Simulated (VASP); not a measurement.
# Si25O48 (a cell with a defect) in VASP: notebook, part 3 of 3

VASP 6.6.1.

## 5. Single point, PBEsol

Input file INCAR:

```
PREC = Accurate
ENCUT = 520
EDIFF = 1E-6
ISMEAR = -1
SIGMA = 0.05
LREAL = Auto
LASPH = T
NELM = 120
ALGO = Normal
ISIF = 2
LWAVE = F
LCHARG = T
GGA = PS
LELF = T
LVHAR = T
NBANDS = 236
NELECT = 386.0
ISYM = -1
GGA_COMPAT = F
```

Input file KPOINTS:

```
explicit points
1
Reciprocal
  0.25000000   0.25000000   0.25000000 1
```

Input file POSCAR:

```
Si25O48
1.0
    9.9016390000      0.0000000000      0.0000000000
   -4.9508190000      8.5750710000      0.0000000000
    0.0000000000      0.0000000000     10.8858800000
Si O
25 48
Direct
    0.2231890000      0.9751250000      0.1547490000
    0.2408340000      0.9924990000      0.6795830000
    0.2547240000      0.4935330000      0.1811010000
    0.2461590000      0.4992340000      0.6586290000
    0.7298190000      0.9952040000      0.1458170000
    0.7460420000      0.0175590000      0.6784790000
    0.7220840000      0.4891380000      0.1717550000
    0.7358490000      0.5148940000      0.6661800000
    0.9731670000      0.2283890000      0.3340350000
    0.0140940000      0.2491410000      0.8382440000
    0.9871510000      0.7315880000      0.3324470000
    0.0042230000      0.7173850000      0.8464700000
    0.4745240000      0.2037890000      0.3251870000
    0.5135600000      0.2518110000      0.8274880000
    0.5091210000      0.7629490000      0.3289350000
    0.5117610000      0.7321120000      0.8264050000
    0.2755490000      0.2610260000      0.0047900000
    0.2121840000      0.2198920000      0.5050550000
    0.2671840000      0.7422760000      0.0021530000
    0.2553910000      0.7636750000      0.4924460000
    0.7774220000      0.2765750000      0.9906860000
    0.7454340000      0.2669030000      0.5046740000
    0.7622170000      0.7477230000      0.0003260000
    0.7854360000      0.7990570000      0.5071760000
    0.4810920000      0.4791090000      0.4343170000
    0.2058970000      0.1180310000      0.1022030000
    0.1947450000      0.1172750000      0.6208660000
    0.2341580000      0.6316820000      0.1233090000
    0.2177240000      0.6252880000      0.5899890000
    0.7000320000      0.1198260000      0.0742630000
    0.7154370000      0.1489840000      0.6171740000
    0.6841420000      0.6129960000      0.1060070000
    0.7187930000      0.6580670000      0.6076330000
    0.3532090000      0.0409720000      0.2658010000
    0.3907190000      0.0857040000      0.7664730000
    0.3923110000      0.5704530000      0.2960280000
    0.3883720000      0.5733850000      0.7534870000
    0.8494960000      0.0783710000      0.2587070000
    0.8691510000      0.0864910000      0.7908520000
    0.8382770000      0.5693380000      0.2875380000
    0.8713680000      0.5726520000      0.7684890000
    0.3645890000      0.2626500000      0.4105850000
    0.4368260000      0.2900580000      0.9442670000
    0.4175360000      0.8138580000      0.4213830000
    0.4249480000      0.7705710000      0.9353640000
    0.8934590000      0.2993590000      0.4214530000
    0.9504550000      0.3221970000      0.9415820000
    0.9359300000      0.8158160000      0.4365510000
    0.9261310000      0.7655130000      0.9560040000
    0.0646290000      0.1658020000      0.4211290000
    0.1488010000      0.2233080000      0.8973930000
    0.1152970000      0.6966170000      0.3938200000
    0.1243390000      0.6667730000      0.9036110000
    0.5895810000      0.1873120000      0.4180360000
    0.6643290000      0.2441880000      0.8740360000
    0.6484360000      0.7582080000      0.4035710000
    0.6441780000      0.7007020000      0.8840340000
    0.0974020000      0.3655550000      0.2464670000
    0.0881530000      0.3614150000      0.7166820000
    0.0597470000      0.8461380000      0.2148200000
    0.0927650000      0.8648440000      0.7543480000
    0.5578170000      0.3499360000      0.2319240000
    0.5675200000      0.3882460000      0.7233340000
    0.5639970000      0.8630480000      0.2054740000
    0.5829740000      0.8736080000      0.7274550000
    0.3154000000      0.4188720000      0.0797530000
    0.2970580000      0.4111300000      0.5430620000
    0.2865370000      0.9062480000      0.0493390000
    0.2803700000      0.9175760000      0.5627690000
    0.7947560000      0.4190450000      0.0755140000
    0.7767920000      0.4341630000      0.5533920000
    0.7970180000      0.9133620000      0.0565480000
    0.8219280000      0.9581300000      0.5737270000
```

Launch:

```
> cat potpaw_PBE.64/Si/POTCAR potpaw_PBE.64/O/POTCAR > POTCAR
> mpirun -np 1 vasp_std > vasp.out
```

Run time: 13 min. Hardware: 1 thread of Intel Xeon Platinum 8259CL at 2.50GHz (Skylake/Cascade Lake), shared host; peak memory 1 GiB.

Results (log left out):

```
Free energy   : -602.4348 eV
Largest force : 0.075 eV/Å
```

Forces on the atoms (eV/Å):
```
Si  -0.008 -0.003  0.008
Si  -0.028  0.026 -0.011
Si   0.015  0.033  0.058
Si   0.021 -0.031 -0.058
Si  -0.020 -0.017  0.006
Si  -0.021  0.014  0.000
Si  -0.035 -0.026  0.022
Si  -0.032  0.035 -0.023
Si   0.027 -0.008  0.003
Si   0.021 -0.002 -0.012
Si  -0.009 -0.022  0.009
Si   0.009 -0.009 -0.005
Si  -0.029  0.010  0.047
Si  -0.002 -0.016 -0.015
Si   0.004 -0.030 -0.003
Si   0.003 -0.024 -0.013
Si   0.010  0.024  0.015
Si   0.018  0.016 -0.008
Si   0.034  0.005  0.025
Si   0.011  0.008  0.001
Si   0.001  0.016  0.006
Si  -0.013  0.014 -0.006
Si  -0.004  0.009  0.013
Si  -0.005 -0.006 -0.018
Si   0.021  0.028  0.002
O   -0.019  0.012  0.008
O    0.025 -0.036  0.061
O   -0.025  0.031 -0.007
O   -0.013  0.013  0.000
O   -0.022  0.019 -0.006
O   -0.010 -0.002  0.018
O   -0.033  0.020 -0.001
O   -0.002 -0.004  0.021
O   -0.016 -0.055 -0.016
O    0.016 -0.004  0.014
O   -0.011 -0.041 -0.008
O    0.019 -0.002  0.015
O   -0.011 -0.021 -0.001
O    0.001 -0.026  0.019
O    0.010 -0.006  0.016
O    0.007 -0.017  0.016
O    0.024 -0.027 -0.025
O    0.020  0.005  0.005
O   -0.013  0.017  0.023
O    0.005  0.004  0.007
O   -0.004  0.010  0.004
O    0.017  0.026  0.021
O    0.035  0.013 -0.006
O    0.023  0.004  0.012
O   -0.046 -0.017 -0.046
O    0.009 -0.007 -0.012
O    0.006 -0.014 -0.017
O    0.014 -0.027 -0.016
O    0.019 -0.009  0.020
O    0.023  0.001 -0.014
O    0.035  0.006  0.015
O    0.026 -0.013 -0.011
O   -0.007 -0.012  0.002
O   -0.022 -0.029  0.001
O   -0.018 -0.004 -0.015
O   -0.012 -0.018  0.010
O   -0.007  0.019 -0.021
O   -0.038 -0.011 -0.009
O   -0.010  0.017 -0.052
O   -0.018 -0.004 -0.013
O    0.021 -0.005 -0.025
O   -0.021  0.044  0.030
O    0.006  0.017 -0.022
O   -0.003  0.015 -0.007
O    0.012  0.004 -0.012
O    0.003  0.015 -0.010
O    0.014  0.010 -0.010
O   -0.001  0.044  0.002
```

Levels at points of the mesh, in eV from the Fermi level:
| k point | band 190 | band 191 | band 192 | band 193 | band 194 | band 195 | band 196 | band 197 |
| --- | --- | --- | --- | --- | --- | --- | --- | --- |
| (0.25, 0.25, 0.25) | -2.10 | -2.08 | -2.04 | -1.24 | 2.98 | 3.07 | 4.14 | 4.78 |

Caveat: the cell carries a net charge on a neutralising background, which shifts energy and pressure; the cell is charged against a uniform background, so pressure and absolute levels hang on convention; the PAW data sets were made with another functional, which shifts forces and pressure a little.
